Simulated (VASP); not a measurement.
# Ca (R-3m) in VASP: notebook

Runs on Ca. Level: PBE+D3(BJ). Tasks: single point.

Everything below comes from runs of VASP 6.6.1. Logs are shortened: lines on timing, memory, paths and dates and some standing lists are left out, and cuts for length are marked.

**1. The cell of the first run**

Symmetry: R-3m, No. 166, trigonal system. Conventional cell: a = 3.860 Å, b = 3.860 Å, c = 9.375 Å, α = 90.00°, β = 90.00°, γ = 120.00°. Within 5.0 Å of Ca (site symmetry -3m) lie 12 Ca at 3.84 to 3.86 Å.

**2. Single point, PBE+D3(BJ)**

The input, INCAR:

```
SYSTEM = Ca
ALGO = Normal
EDIFF = 1E-7
ENCUT = 520
GGA = PE
ISIF = 2
ISMEAR = -1
IVDW = 12
LASPH = .True.
LCHARG = .False.
LREAL = .False.
LWAVE = .False.
NBANDS = 22
NELM = 80
PREC = Accurate
SIGMA = 0.1
```

The input, KPOINTS:

```
k-points
0
Gamma
  12 12 3
  0 0 0
```

The input, POSCAR:

```
Ca
1.0
    3.8600000000      0.0000000000      0.0000000000
   -1.9300000000      3.3428580586      0.0000000000
    0.0000000000      0.0000000000      9.3748800556
Ca
3
Direct
    0.0000000000      0.0000000000      0.0000000000
    0.3333333333      0.6666666667      0.3333333333
    0.6666666667      0.3333333333      0.6666666667
```

Potentials or basis: VASP PAW PBE potentials, release 64 (Ca_sv).

Launch:

```bash
$ cat potpaw_PBE.64/Ca_sv/POTCAR > POTCAR
$ mpirun -np 1 vasp_std > vasp.out
```

OUTCAR:

```text
SYSTEM = Ca
   EDIFF = 1E-7
   ENCUT = 520
   GGA = PE
   ISIF = 2
   ISMEAR = -1
   IVDW = 12
   LASPH = .True.
   LREAL = .False.
   NELM = 80
   PREC = Accurate
 IVDW          = 12

 ion  position               nearest neighbor table
   1  0.000  0.000  0.000-
   2  0.333  0.667  0.333-
   3  0.667  0.333  0.667-

  LATTYP: Found a hexagonal cell.
 ALAT       =     3.8600000000
 C/A-ratio  =     2.4287254030

  Lattice vectors:

 A1 = (   3.8600000000,   0.0000000000,   0.0000000000)
 A2 = (  -1.9300000000,   3.3428580586,   0.0000000000)
 A3 = (   0.0000000000,   0.0000000000,   9.3748800556)

Analysis of symmetry for initial positions (statically):
=====================================================================
 Subroutine PRICEL returns following result:

  LATTYP: Found a trigonal (rhomboedric) cell.
 ALAT       =     3.8382168326
 COS(alpha) =     0.4943085599

  Lattice vectors:

 A1 = (   1.9299999996,   1.1142860198,  -3.1249600192)
 A2 = (   0.0000000002,  -2.2285720392,  -3.1249600182)
 A3 = (  -1.9299999998,   1.1142860194,  -3.1249600182)

   3 primitive cells build up your supercell.

 Routine SETGRP: Setting up the symmetry group for a
 hexagonal supercell.

 Subroutine GETGRP returns: Found 12 space group operations
 (whereof 12 operations were pure point group operations)
 out of a pool of 24 trial point group operations.

The static configuration has the point symmetry D_3d.

Analysis of symmetry for dynamics (positions and initial velocities):
=====================================================================
 Subroutine PRICEL returns following result:

  LATTYP: Found a trigonal (rhomboedric) cell.
 ALAT       =     3.8382168326
 COS(alpha) =     0.4943085599

  Lattice vectors:

 A1 = (   1.9299999996,   1.1142860198,  -3.1249600192)
 A2 = (   0.0000000002,  -2.2285720392,  -3.1249600182)
 A3 = (  -1.9299999998,   1.1142860194,  -3.1249600182)

   3 primitive cells build up your supercell.

 Routine SETGRP: Setting up the symmetry group for a
 hexagonal supercell.

 Subroutine GETGRP returns: Found 12 space group operations
 (whereof 12 operations were pure point group operations)
 out of a pool of 24 trial point group operations.

The dynamic configuration has the point symmetry D_3d.

 Subroutine INISYM returns: Found 12 space group operations
 (whereof 12 operations are pure point group operations),
 and found     3 'primitive' translations

----------------------------------------------------------------------------------------

                                     Primitive cell

  volume of cell :      40.3227

  direct lattice vectors                    reciprocal lattice vectors
     1.930000000  1.114286020 -3.124960019     0.259067358  0.149572609 -0.106668031
     0.000000000 -2.228572039 -3.124960018    -0.000000000 -0.299145217 -0.106668031
    -1.930000000  1.114286019 -3.124960018    -0.259067358  0.149572609 -0.106668031

  length of vectors
     3.838216833  3.838216832  3.838216832     0.317593970  0.317593970  0.317593970

  position of ions in fractional coordinates (direct lattice)
     0.000000000  0.000000000  0.000000000

  ion indices of the primitive-cell ions
   primitive index   ion index
                 1           1

----------------------------------------------------------------------------------------

 KPOINTS: k-points

Automatic generation of k-mesh.
 Grid dimensions read from file:
 generate k-points for:   12   12    3

 Generating k-lattice:

  Cartesian coordinates                     Fractional coordinates (reciprocal lattice)
     0.021588946  0.012464384  0.000000000     0.083333333  0.000000000  0.000000000
     0.000000000  0.024928768  0.000000000     0.000000000  0.083333333  0.000000000
     0.000000000  0.000000000  0.035556010     0.000000000  0.000000000  0.333333333

  Length of vectors
     0.024928768  0.024928768  0.035556010

  Shift w.r.t. Gamma in fractional coordinates (k-lattice)
     0.000000000  0.000000000  0.000000000

 Subroutine IBZKPT returns following result:
 ===========================================

 Found     50 irreducible k-points:

 Following reciprocal coordinates:
            Coordinates               Weight
  0.000000  0.000000  0.000000      1.000000
  0.083333 -0.000000  0.000000      6.000000
  0.166667  0.000000  0.000000      6.000000
  0.250000  0.000000  0.000000      6.000000
  0.333333  0.000000  0.000000      6.000000
  0.416667  0.000000  0.000000      6.000000
[... 16 lines left out ...]
  0.166667  0.000000  0.333333      6.000000
  0.000000  0.166667  0.333333      6.000000
 [... further k-points ...]
   k-points           NKPTS =     50   k-points in BZ     NKDIM =     50   number of bands    NBANDS=     22
   number of dos      NEDOS =    301   number of ions     NIONS =      3
   total plane-waves  NPLWV =  63000
   dimension x,y,z NGX =    30 NGY =   30 NGZ =   70
   dimension x,y,z NGXF=    60 NGYF=   60 NGZF=  140
   ions per type =               3
   NGX,Y,Z   is equivalent  to a cutoff of  12.92, 12.92, 12.41 a.u.
   NGXF,Y,Z  is equivalent  to a cutoff of  25.84, 25.84, 24.83 a.u.
 SYSTEM =  Ca
   PREC   = accura    normal or accurate (medium, high low for compatibility)
   ISTART =      0    job   : 0-new  1-cont  2-samecut
   ICHARG =      2    charge: 1-file 2-atom 10-const
   ISPIN  =      1    spin polarized calculation?
   LNONCOLLINEAR =      F non collinear calculations
   LSORBIT =      F    spin-orbit coupling
   LASPH  =      T    aspherical Exc in radial PAW
   ENCUT  =  520.0 eV  38.22 Ry    6.18 a.u.   7.18  7.18 17.43*2*pi/ulx,y,z
   NELM   =     80;   NELMIN=  2; NELMDL= -5     # of ELM steps
   EDIFF  = 0.1E-06   stopping-criterion for ELM
   LREAL  =      F    real-space projection
   EDIFFG = 0.1E-05   stopping-criterion for IOM
   NSW    =      0    number of steps for IOM
   IBRION =     -1    ionic relax: 0-MD 1-quasi-New 2-CG
   NFREE  =      0    steps in history (QN), initial steepest desc. (CG)
   ISIF   =      2    stress and relaxation
   ISYM   =      2    0-nonsym 1-usesym 2-fastsym
   POTIM  = 0.5000    time-step for ionic-motion
   TEBEG  =    0.0;   TEEND  =   0.0 temperature during run
   PSTRESS=    0.0 pullay stress
   NELECT =      30.0000    total number of electrons
   NUPDOWN=      -1.0000    fix difference up-down
   EMIN   =  10.00;   EMAX   =-10.00  energy-range for DOS
   EFERMI =   0.00;   METHOD = LEGACY
   ISMEAR =    -1;   SIGMA  =   0.10  broadening in eV -4-tet -1-fermi 0-gaus
   EFERMI_NEDOS =   21; number of points for ismear=-14 and -15
   IALGO  =     38    algorithm
   IMIX   =      4    mixing-type and parameters
     AMIX     =   0.40;   BMIX     =  1.00
     AMIX_MAG =   1.60;   BMIX_MAG =  1.00
  volume/ion in A,a.u.               =      40.32       272.11
  Fermi-wavevector in a.u.,A,eV,Ry     =   1.028549  1.943676 14.393777  1.057913
  Thomas-Fermi vector in A             =   2.162551
   LORBIT       =      0    0 simple, 1 ext, 2 COOP (PROOUT), +10 PAW based schemes
   GGA     = PE    functional components
   LHFCALC =     F    Hartree Fock is set to
   AEXX    =    0.0000 exact exchange contribution
   IVDW    =    12    specifies the selected vdW correction
   LEPSILON=     F    determine dielectric tensor
   LRPA    =     F    only Hartree local field effects (RPA)
 non-spin polarized calculation
  energy-cutoff  :      520.00
  volume of cell :      120.97
 maximum number of plane-waves:      3280
 NGX is ok and might be reduce to    30
   NGX = 15   NGY = 15   NGZ = 35

 number of electron      30.0000000 magnetization

 Free energy of the ion-electron system (eV)
  ---------------------------------------------------
  ext. energy  EPLUGINS =         0.00000000
  ---------------------------------------------------
  free energy    TOTEN  =        -5.83856017 eV

  energy without entropy =       -5.72363673  energy(sigma->0) =       -5.78109845

 E-fermi :   2.1488     XC(G=0):  -7.8767

 val. band max:        2.1441924589   @ k =  -0.0833   0.4167   0.3333
 cond. band min:       2.1658087233   @ k =  -0.1667   0.5000   0.3333
 fundamental gap:      0.0216162644
 Fermi energy:         2.1488282537

 k-point     1 :       0.0000    0.0000    0.0000
  band No.  band energies     occupation
      1     -39.7607      2.00000
      2     -39.7476      2.00000
      3     -39.7476      2.00000
      4     -20.7992      2.00000
      5     -20.7992      2.00000
      6     -20.6888      2.00000
[... 14 lines left out ...]
     21       4.5685      0.00000
     22       4.5711      0.00000

 k-point     2 :       0.0833   -0.0000    0.0000
  band No.  band energies     occupation
      1     -39.7597      2.00000
      2     -39.7470      2.00000
      3     -39.7470      2.00000
      4     -20.7981      2.00000
      5     -20.7977      2.00000
      6     -20.6989      2.00000
[... 14 lines left out ...]
     21       4.5680      0.00000
     22       4.6281      0.00000

 k-point     3 :       0.1667    0.0000    0.0000
  band No.  band energies     occupation
      1     -39.7570      2.00000
      2     -39.7455      2.00000
      3     -39.7453      2.00000
      4     -20.7965      2.00000
      5     -20.7938      2.00000
      6     -20.7193      2.00000
[... 14 lines left out ...]
     21       4.6562      0.00000
     22       4.7204      0.00000
[... 476 lines left out ...]
 k-point    23 :       0.1667    0.0000    0.3333
  band No.  band energies     occupation
      1     -39.7551      2.00000
      2     -39.7507      2.00000
      3     -39.7420      2.00000
      4     -20.8235      2.00000
      5     -20.7551      2.00000
      6     -20.7175      2.00000
[... 14 lines left out ...]
     21       4.7356      0.00000
     22       4.8140      0.00000

 k-point    24 :       0.0000    0.1667    0.3333
  band No.  band energies     occupation
      1     -39.7553      2.00000
      2     -39.7505      2.00000
      3     -39.7421      2.00000
      4     -20.8217      2.00000
      5     -20.7522      2.00000
      6     -20.7237      2.00000
[... 14 lines left out ...]
     21       4.6961      0.00000
     22       4.7225      0.00000

 [... further k-points ...]

------------------------ aborting loop because EDIFF is reached ----------------------------------------

 Edisp (eV)   -0.72024

 E8    (eV) :    -0.3630

  FORCE on cell =-STRESS in cart. coord.  units (eV):
  Direction    XX          YY          ZZ          XY          YZ          ZX
  --------------------------------------------------------------------------------------
  -------------------------------------------------------------------------------------
  Total      -0.08262    -0.08262     0.00962     0.00000     0.00000     0.00000
  in kB      -1.09423    -1.09423     0.12737     0.00000     0.00000     0.00000
  external pressure =       -0.69 kB  Pullay stress =        0.00 kB

 VOLUME and BASIS-vectors are now :
 -----------------------------------------------------------------------------
  energy-cutoff  :      520.00
  volume of cell :      120.97
      direct lattice vectors                 reciprocal lattice vectors
     3.860000000  0.000000000  0.000000000     0.259067358  0.149572609  0.000000000
    -1.930000000  3.342858059  0.000000000     0.000000000  0.299145217  0.000000000
     0.000000000  0.000000000  9.374880056     0.000000000  0.000000000  0.106668031

 POSITION                                       TOTAL-FORCE (eV/Angst)
 -----------------------------------------------------------------------------------
      0.00000      0.00000      0.00000         0.000000      0.000000      0.000000
     -0.00000      2.22857      3.12496        -0.000000     -0.000000     -0.000000
      1.93000      1.11429      6.24992         0.000000      0.000000      0.000000
 -----------------------------------------------------------------------------------
    total drift:                                0.000000     -0.000000      0.000000

  FREE ENERGIE OF THE ION-ELECTRON SYSTEM (eV)
  ---------------------------------------------------
  free  energy   TOTEN  =        -6.5588039347 eV

  energy  without entropy=       -6.4438805021  energy(sigma->0) =       -6.50134222
```

Wall time 78 s (1 thread of Intel Xeon 6975P-C (Granite Rapids), shared host); peak memory 0.3 GiB.

What came out:

```
Free energy                : -6.5588 eV
Pressure                   : -0.1 GPa
Band gap on the k mesh     : zero (band 15 reaches 2.25 eV, above the bottom of band 16 at 2.05 eV)
Dispersion energy per atom : -0.240 eV
```

Stress tensor (GPa, compression positive):
```
-0.11  0.00  0.00
 0.00 -0.11  0.00
 0.00  0.00  0.01
```

Levels at points of the mesh, in eV from the Fermi level:
```
           k point  band 11  band 12  band 13  band 14  band 15  band 16  band 17  band 18  band 19  band 20
(0.00, 0.00, 0.00)   -22.82   -22.82    -4.11    -2.30    -2.30     0.93     0.93     2.38     2.38     2.42
(0.50, 0.00, 0.00)   -22.85   -22.85    -0.93    -0.93    -0.51     0.17     0.17     0.55     1.05     1.83
```

Caveat: pairwise dispersion overbinds metals, which lowers pressure and volume.

**3. Single point, PBE+D3(BJ)**

This run uses another cell than the first one, of 41.44 Å³/atom, 1.028 times its volume.

The input, INCAR:

```
SYSTEM = Ca
PREC = Accurate
ENCUT = 520
EDIFF = 1E-7
ISMEAR = -1
SIGMA = 0.1
LREAL = .False.
LASPH = .True.
NELM = 80
ALGO = Normal
ISIF = 2
LWAVE = .False.
LCHARG = .False.
GGA = PE
IVDW = 12
NBANDS = 22
```

The input, KPOINTS:

```
regular mesh
0
Gamma
  12 12 3
  0 0 0
```

POSCAR, as its differences from that of step 2:

```diff
@@ -4,3 +4,3 @@
    -1.9300000000      3.3428580586      0.0000000000
-    0.0000000000      0.0000000000      9.3748800556
+    0.0000000000      0.0000000000      9.6350434932
 Ca
```

Potentials or basis: VASP PAW PBE potentials, release 64 (Ca_sv).

Launch:

```bash
$ cat potpaw_PBE.64/Ca_sv/POTCAR > POTCAR
$ mpirun -np 1 vasp_std > vasp.out
```

OUTCAR:

```text
SYSTEM = Ca
   PREC = Accurate
   ENCUT = 520
   EDIFF = 1E-7
   ISMEAR = -1
   LREAL = .False.
   LASPH = .True.
   NELM = 80
   ISIF = 2
   GGA = PE
   IVDW = 12
 IVDW          = 12

 ion  position               nearest neighbor table
   1  0.000  0.000  0.000-
   2  0.333  0.667  0.333-
   3  0.667  0.333  0.667-

  LATTYP: Found a hexagonal cell.
 ALAT       =     3.8600000000
 C/A-ratio  =     2.4961252573

  Lattice vectors:

 A1 = (   3.8600000000,   0.0000000000,   0.0000000000)
 A2 = (  -1.9300000000,   3.3428580586,   0.0000000000)
 A3 = (   0.0000000000,   0.0000000000,   9.6350434932)

Analysis of symmetry for initial positions (statically):
=====================================================================
 Subroutine PRICEL returns following result:

  LATTYP: Found a trigonal (rhomboedric) cell.
 ALAT       =     3.9091468675
 COS(alpha) =     0.5124932435

  Lattice vectors:

 A1 = (   1.9299999998,  -1.1142860194,   3.2116811641)
 A2 = (  -0.0000000002,   2.2285720392,   3.2116811641)
 A3 = (  -1.9299999996,  -1.1142860198,   3.2116811650)

   3 primitive cells build up your supercell.
[... 176 lines left out ...]

  energy without entropy =       -5.72640557  energy(sigma->0) =       -5.78647871

 E-fermi :   2.0397     XC(G=0):  -7.7908

 val. band max:        2.0256929747   @ k =   0.3333   0.2500   0.0000
 cond. band min:       2.0501180651   @ k =   0.4167   0.0000   0.0000
 fundamental gap:      0.0244250904
 Fermi energy:         2.0396848650

 k-point     1 :       0.0000    0.0000    0.0000
  band No.  band energies     occupation
      1     -39.9339      2.00000
      2     -39.9237      2.00000
      3     -39.9237      2.00000
      4     -20.9557      2.00000
      5     -20.9557      2.00000
      6     -20.8624      2.00000
[... 589 lines left out ...]
     21       4.4480      0.00000
     22       4.6166      0.00000

 [... further k-points ...]

------------------------ aborting loop because EDIFF is reached ----------------------------------------

 Edisp (eV)   -0.70136

 E8    (eV) :    -0.3538

  FORCE on cell =-STRESS in cart. coord.  units (eV):
  Direction    XX          YY          ZZ          XY          YZ          ZX
  --------------------------------------------------------------------------------------
  -------------------------------------------------------------------------------------
  Total      -0.21493    -0.21493    -0.83355     0.00000     0.00000    -0.00000
  in kB      -2.76977    -2.76977   -10.74201     0.00000     0.00000    -0.00000
  external pressure =       -5.43 kB  Pullay stress =        0.00 kB

 VOLUME and BASIS-vectors are now :
 -----------------------------------------------------------------------------
  energy-cutoff  :      520.00
  volume of cell :      124.33
      direct lattice vectors                 reciprocal lattice vectors
     3.860000000  0.000000000  0.000000000     0.259067358  0.149572609  0.000000000
    -1.930000000  3.342858059  0.000000000     0.000000000  0.299145217  0.000000000
     0.000000000  0.000000000  9.635043493     0.000000000  0.000000000  0.103787803

 POSITION                                       TOTAL-FORCE (eV/Angst)
 -----------------------------------------------------------------------------------
      0.00000      0.00000      0.00000        -0.000000     -0.000000      0.000000
     -0.00000      2.22857      3.21168         0.000000     -0.000000      0.000000
      1.93000      1.11429      6.42336        -0.000000      0.000000     -0.000000
 -----------------------------------------------------------------------------------
    total drift:                                0.000000     -0.000000      0.000000

  FREE ENERGIE OF THE ION-ELECTRON SYSTEM (eV)
  ---------------------------------------------------
  free  energy   TOTEN  =        -6.5479089125 eV

  energy  without entropy=       -6.4277626371  energy(sigma->0) =       -6.48783577
```

OSZICAR:

```text
N       E                     dE             d eps       ncg     rms          rms(c)
DAV:   1     0.276872080172E+03    0.27687E+03   -0.14559E+04  2216   0.124E+03
DAV:   2     0.928162374312E+01   -0.26759E+03   -0.26333E+03  2332   0.365E+02
DAV:   3    -0.468709917350E+01   -0.13969E+02   -0.13568E+02  4164   0.629E+01
DAV:   4    -0.583762573278E+01   -0.11505E+01   -0.11428E+01  3322   0.156E+01
DAV:   5    -0.587976314764E+01   -0.42137E-01   -0.42124E-01  3228   0.331E+00    0.392E+00
DAV:   6    -0.585487956443E+01    0.24884E-01   -0.71385E-02  3218   0.199E+00    0.228E+00
DAV:   7    -0.584739591582E+01    0.74836E-02   -0.44261E-02  2662   0.210E+00    0.199E-01
DAV:   8    -0.584640606433E+01    0.98985E-03   -0.48787E-03  3146   0.559E-01    0.138E-01
DAV:   9    -0.584648961776E+01   -0.83553E-04   -0.56554E-04  3904   0.963E-02    0.118E-01
DAV:  10    -0.584655427401E+01   -0.64656E-04   -0.98537E-05  2746   0.109E-01    0.178E-02
DAV:  11    -0.584656622657E+01   -0.11953E-04   -0.22639E-05  3346   0.389E-02    0.505E-02
DAV:  12    -0.584655918738E+01    0.70392E-05   -0.42893E-06  3112   0.195E-02    0.299E-02
DAV:  13    -0.584655308127E+01    0.61061E-05   -0.39529E-06  2922   0.189E-02    0.704E-03
DAV:  14    -0.584655199840E+01    0.10829E-05   -0.75320E-07  3358   0.488E-03    0.115E-03
DAV:  15    -0.584655188404E+01    0.11436E-06   -0.12374E-08  1814   0.843E-04    0.579E-04
DAV:  16    -0.584655184914E+01    0.34909E-07   -0.50762E-09  1802   0.607E-04
   1 F= -.65479089E+01 E0= -.64878358E+01  d E =-.120146E+00
```

Wall time 87 s (1 thread of Intel Xeon 6975P-C (Granite Rapids), shared host); peak memory 0.3 GiB.

Results:

```
Free energy                : -6.5479 eV
Pressure                   : -0.5 GPa
Band gap on the k mesh     : zero (band 15 reaches 2.15 eV, above the bottom of band 16 at 1.95 eV)
Dispersion energy per atom : -0.234 eV
```

Stress tensor (GPa, compression positive):
```
-0.28  0.00  0.00
 0.00 -0.28  0.00
 0.00  0.00 -1.07
```

Caveat: pairwise dispersion overbinds metals, which lowers pressure and volume.
